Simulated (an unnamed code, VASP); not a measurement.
# Hf4C (C/Hf(0001)) in two plane-wave programs, part 2 of 2

Aim: how closely do two programs agree when they are given the same cell, functional and k mesh? Of the first pair: The structure shown is the start of the unnamed-code relaxation below; VASP solves that cell, so the two are compared at the walk's first step.

VASP 6.6.1 and the unnamed code.

So far: The starting structure; the unnamed code: relaxation, PBE; VASP: single point, PBE, start cell, pair 1.

**4. Comparison**

Known differences besides the potentials themselves: the data sets hold 108 valence electrons in the unnamed code (on its default PAW (the set named soft_2) files) and 44 in VASP; the cutoff is 420 eV in the unnamed code and 520 eV in VASP. Total energies have different zeros and are not compared.

Forces (eV/Å; atoms numbered as in POSCAR):

```csv
atom,"unnamed code x, y, z","VASP x, y, z"
Hf1,"0.000, 0.000, 0.676","0.000, 0.000, 0.714"
Hf2,"0.000, 0.000, -0.650","0.000, 0.000, -0.671"
Hf3,"0.000, 0.000, -0.780","0.000, 0.000, -0.762"
Hf4,"0.000, 0.000, 3.534","0.000, 0.000, 3.504"
C5,"0.000, 0.000, -2.780","0.000, 0.000, -2.785"
```

The forces differ by 15 meV/Å r.m.s., which is 1.2 % of the r.m.s. force of 1.199 eV/Å (both taken over all components). Where the cell holds vacuum, a pressure given here is an average over it and none of the material.

**5. The unnamed code: relaxation, PBE**

This run makes the geometry at which the two programs are then compared.

The structure compared here is the end of the unnamed-code relaxation.

This is the run of step 2 again, met here at its other cell.

**6. VASP: single point, PBE, relaxed atoms in a fixed cell, pair 2**

The same cell, functional, mesh and smearing now go to VASP, with its own data sets.

Input file INCAR:

```
SYSTEM = Hf4C
PREC = Accurate
ENCUT = 520
EDIFF = 1E-06
NELM = 120
ISMEAR = -1
SIGMA = 0.1
LREAL = .FALSE.
ALGO = Normal
GGA = PE
NBANDS = 28
LASPH = .TRUE.
LORBIT = 11
LWAVE = .FALSE.
LCHARG = .FALSE.
ISIF = 2
LDIPOL = .TRUE.
IDIPOL = 3
DIPOL = 0.5 0.5 0.508
LVHAR = .TRUE.
GGA_COMPAT = .FALSE.
NELMDL = -8
KPAR = 4
```

Input file POSCAR:

```
Hf4C
1.0
    3.2000000000      0.0000000000      0.0000000000
    1.6000000000      2.7712812921      0.0000000000
    0.0000000000      0.0000000000     27.3586529855
Hf C
4 1
Direct
    0.6666666666      0.6666666666      0.3289635643
    1.0000000000      1.0000000000      0.4214827391
    0.6666666666      0.6666666666      0.5126142337
    1.0000000000      1.0000000000      0.6166666862
    0.3333333333      0.3333333333      0.6481354310
```

Input file KPOINTS:

```
Automatic mesh
0
Gamma
12 12 1
0 0 0
```

PAW data sets: Hf_pv and C (PBE family, release 64).

Started as:

```sh
> mpirun -np 4 vasp_std
```

Numbers of over 12 decimals in the logs are rounded to 6 here.

The program printed:

```text
[... set-up lines as in an earlier step ...]
 entering main loop
       N       E                     dE             d eps       ncg     rms          rms(c)
DAV:   1     0.173142796625E+03    0.17314E+03   -0.24173E+04  1432   0.131E+03
DAV:   2    -0.378811850829E+02   -0.21102E+03   -0.20621E+03  1320   0.290E+02
DAV:   3    -0.529545050162E+02   -0.15073E+02   -0.14605E+02  1312   0.568E+01
DAV:   4    -0.536907893916E+02   -0.73628E+00   -0.72488E+00  1536   0.114E+01
[...]
DAV:  66    -0.458342217133E+02   -0.16570E-05   -0.27538E-07   668   0.219E-03    0.674E-03
DAV:  67    -0.458342229246E+02   -0.12113E-05   -0.96220E-08   596   0.135E-03    0.562E-03
DAV:  68    -0.458342238674E+02   -0.94280E-06   -0.10238E-07   604   0.127E-03
   1 F= -.45834224E+02 E0= -.45723791E+02  d E =-.220866E+00
```

OUTCAR, selected parts (step 6):

```text
  Total        4.2134914      4.2134914     -1.0816860     -0.0000000      0.0000000      0.0000000
  in kB       27.8245017     27.8245017     -7.1430960     -0.0000000      0.0000000      0.0000000
  external PRESSURE =      16.1686358 kB  Pullay stress =       0.0000000 kB

 POSITION                                       TOTAL-FORCE (eV/Angst)
 -----------------------------------------------------------------------------------
      3.20000      1.84752      9.00000        -0.000000      0.000000      0.424106
      0.00000      0.00000     11.53120         0.000000      0.000000     -0.388961
      3.20000      1.84752     14.02443         0.000000      0.000000     -0.053981
      0.00000      0.00000     16.87117         0.000000      0.000000     -0.028529
      1.60000      0.92376     17.73211         0.000000      0.000000      0.047365
 -----------------------------------------------------------------------------------
    total drift:                                0.000000      0.000000      0.000317

  FREE ENERGIE OF THE ION-ELECTRON SYSTEM (eV)
  ---------------------------------------------------
  free  energy   TOTEN  =       -45.8342238674 eV

  energy  without entropy=      -45.6133580648  energy(sigma->0) =      -45.72379097

[... 2 parts as in an earlier step ...]

[... 1 further part left out ...]
[key lines of the parts left out:]
E-fermi :  -1.4643
```

**7. Comparison**

What differs besides the data sets and the points named for the pairs above, as far as they apply: the data sets hold 108 valence electrons in the unnamed code (on its default PAW (the set named soft_2) files) and 44 in VASP. Total energies have different zeros and are not compared.

The two programs side by side:

```csv
quantity,unnamed code,VASP,difference
"work function, lower of the two faces (eV)",4.31,4.31,0.00
"work function, higher of the two faces (eV)",6.56,6.58,-0.01
```

Forces (eV/Å; atoms numbered as in POSCAR):

```csv
atom,"unnamed code x, y, z","VASP x, y, z"
Hf1,"0.000, 0.000, 0.389","0.000, 0.000, 0.424"
Hf2,"0.000, 0.000, -0.389","0.000, 0.000, -0.389"
Hf3,"0.000, 0.000, -0.001","0.000, 0.000, -0.054"
Hf4,"0.000, 0.000, 0.000","0.000, 0.000, -0.029"
C5,"0.000, 0.000, 0.000","0.000, 0.000, 0.047"
```

The forces differ by 22 meV/Å r.m.s., which is 14.5 % of the r.m.s. force of 0.150 eV/Å (both taken over all components). Where the cell holds vacuum, a pressure given here is an average over it and none of the material.

**8. What the set-up changes**

Further runs change the set-up of one program: the unnamed code's method, potentials or start, or VASP's data sets, cutoff or form of LDA. The table gives the unnamed code less VASP for each quantity, since a change that brings one quantity closer may part another.

```csv
run,r.m.s. force difference (meV/Å),"work function, lower of the two faces (eV)","work function, higher of the two faces (eV)"
as above,22,-0.0023,-0.011
VASP with the data sets Hf_sv and C,25,-0.0020,-0.0076
```

**9. What came out**

| Property | Result |
| --- | --- |
| r.m.s. force difference (single point, PBE, start cell, pair 1) | 1.2 % of the r.m.s. force |
| r.m.s. force difference (single point, PBE, relaxed atoms in a fixed cell, pair 2) | 22 meV/Å |

In words: The r.m.s. force difference is 22 meV/Å (single point, PBE, relaxed atoms in a fixed cell, pair 2), beyond the 12 meV/Å picked in this series as the mark of a large difference. The data sets hold unlike numbers of valence electrons (108 in the unnamed code and 44 in VASP), so part of the differences may come from the potentials. Single point, PBE, relaxed atoms in a fixed cell, pair 2, VASP with the data sets Hf_sv and C: the difference in work function, higher of the two faces goes from -0.011 to -0.0076 eV. How closely two codes agree says nothing of how well the functional describes the real material.

[Lines on the potential files, build, host, timing and source positions are cut from VASP's logs without a mark.]

[Logs are printed without paths, hosts, clocks, repeated set-up lines and the standing remarks that a program may print on its own settings, such as how far it seeks lower states.]

[Hosts, paths, dates, database ids (printed as entryN), source tags and the programs' standing remarks are cut or masked in the printed files.]

[VASP runs that did not converge can be left out without a line of their own.]
